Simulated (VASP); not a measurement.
OSZICAR of a VASP run on KF (rock salt):

**OSZICAR**
```
       N       E                     dE             d eps       ncg     rms          rms(c)
DAV:   1     0.129129658836E+03    0.12913E+03   -0.90356E+03   696   0.143E+03
DAV:   2    -0.388389694675E+01   -0.13301E+03   -0.11963E+03   872   0.345E+02
DAV:   3    -0.942524081204E+01   -0.55413E+01   -0.55053E+01   876   0.686E+01
DAV:   4    -0.957605308762E+01   -0.15081E+00   -0.15069E+00  1120   0.922E+00
DAV:   5    -0.957688367668E+01   -0.83059E-03   -0.83058E-03   876   0.810E-01    0.627E+00
DAV:   6    -0.833151384429E+01    0.12454E+01   -0.44010E+00   764   0.180E+01    0.363E+00
DAV:   7    -0.830291239881E+01    0.28601E-01   -0.12294E-01   932   0.315E+00    0.217E+00
DAV:   8    -0.829862621937E+01    0.42862E-02   -0.57505E-02   752   0.282E+00    0.206E-01
DAV:   9    -0.830042394455E+01   -0.17977E-02   -0.62814E-03   952   0.659E-01    0.122E-01
DAV:  10    -0.830098604204E+01   -0.56210E-03   -0.86722E-04   764   0.293E-01    0.609E-02
DAV:  11    -0.830112958135E+01   -0.14354E-03   -0.34806E-04   744   0.153E-01    0.199E-02
DAV:  12    -0.830112191717E+01    0.76642E-05   -0.61210E-05   888   0.660E-02    0.723E-03
DAV:  13    -0.830112146034E+01    0.45683E-06   -0.52721E-06   764   0.231E-02    0.279E-03
DAV:  14    -0.830112150446E+01   -0.44118E-07   -0.46677E-07   876   0.632E-03
   1 F= -.70584832E+01 E0= -.70584832E+01  d E =-.705848E+01
       N       E                     dE             d eps       ncg     rms          rms(c)
DAV:   1    -0.957564072615E+01   -0.12745E+01   -0.25867E+01   804   0.591E+01    0.884E+00
DAV:   2    -0.841446575636E+01    0.11612E+01   -0.49357E+00   740   0.220E+01    0.258E+00
DAV:   3    -0.828472986866E+01    0.12974E+00   -0.25783E-01  1108   0.583E+00    0.111E+00
DAV:   4    -0.826450752797E+01    0.20222E-01   -0.91162E-02  1236   0.257E+00    0.933E-01
DAV:   5    -0.826824223389E+01   -0.37347E-02   -0.81677E-03  1076   0.846E-01    0.161E-01
DAV:   6    -0.826811726775E+01    0.12497E-03   -0.18243E-03  1072   0.421E-01    0.621E-02
DAV:   7    -0.826824962396E+01   -0.13236E-03   -0.16121E-04  1280   0.100E-01    0.655E-03
DAV:   8    -0.826824905192E+01    0.57204E-06   -0.38247E-06  1100   0.185E-02    0.114E-03
DAV:   9    -0.826824902071E+01    0.31213E-07   -0.12125E-07   800   0.274E-03
   2 F= -.71345304E+01 E0= -.71345304E+01  d E =-.760472E-01
       N       E                     dE             d eps       ncg     rms          rms(c)
DAV:   1    -0.839444887044E+01   -0.12620E+00   -0.31427E+00   792   0.206E+01    0.299E+00
DAV:   2    -0.825611903832E+01    0.13833E+00   -0.56984E-01   768   0.756E+00    0.817E-01
DAV:   3    -0.824061441687E+01    0.15505E-01   -0.28303E-02  1084   0.196E+00    0.471E-01
DAV:   4    -0.823824031278E+01    0.23741E-02   -0.99801E-03  1216   0.836E-01    0.393E-01
DAV:   5    -0.823870611860E+01   -0.46581E-03   -0.74054E-04  1072   0.223E-01    0.380E-02
DAV:   6    -0.823875013264E+01   -0.44014E-04   -0.25275E-04  1256   0.139E-01    0.218E-02
DAV:   7    -0.823875755431E+01   -0.74217E-05   -0.96363E-06   836   0.328E-02    0.152E-03
DAV:   8    -0.823875777237E+01   -0.21805E-06   -0.23405E-07   732   0.551E-03    0.679E-04
DAV:   9    -0.823875765146E+01    0.12091E-06   -0.41387E-08   492   0.218E-03    0.611E-04
DAV:  10    -0.823875755869E+01    0.92767E-07   -0.10097E-08   440   0.970E-04
   3 F= -.71411097E+01 E0= -.71411097E+01  d E =-.826265E-01
       N       E                     dE             d eps       ncg     rms          rms(c)
DAV:   1    -0.823694211215E+01    0.18155E-02   -0.19123E-02   796   0.161E+00    0.233E-01
DAV:   2    -0.823610360375E+01    0.83851E-03   -0.34081E-03   772   0.587E-01    0.613E-02
DAV:   3    -0.823600742166E+01    0.96182E-04   -0.16591E-04  1068   0.150E-01    0.416E-02
DAV:   4    -0.823599389906E+01    0.13523E-04   -0.58381E-05  1208   0.631E-02    0.337E-02
DAV:   5    -0.823599931224E+01   -0.54132E-05   -0.41968E-06  1076   0.152E-02    0.514E-03
DAV:   6    -0.823600066368E+01   -0.13514E-05   -0.16803E-06  1200   0.102E-02    0.137E-03
DAV:   7    -0.823600099820E+01   -0.33452E-06   -0.39465E-08   588   0.223E-03    0.253E-04
DAV:   8    -0.823600098290E+01    0.15300E-07   -0.36936E-09   424   0.766E-04
   4 F= -.71411315E+01 E0= -.71411315E+01  d E =-.826483E-01
```

Problem. Which electronic solver shows in the log?

Solution. It is blocked Davidson (ALGO = Normal, or the opening steps of other solvers). The INCAR had ALGO = Normal.

Problem. Can the final energy be trusted as converged?

Solution. The run converged. It stopped with EDIFF = 1E-7, NELM = 100, NSW = 40 and EDIFFG = -0.01 after 4 ionic steps (PBE GGA, plane waves, VASP's PBE PAW potentials (set 64)). Energy and stress use the plane-wave basis of the starting cell.

The compound is KF in the rock salt structure. This run relaxes it under an external pressure of 5 GPa. Symmetry was kept, so distortions that lower it aren't found.
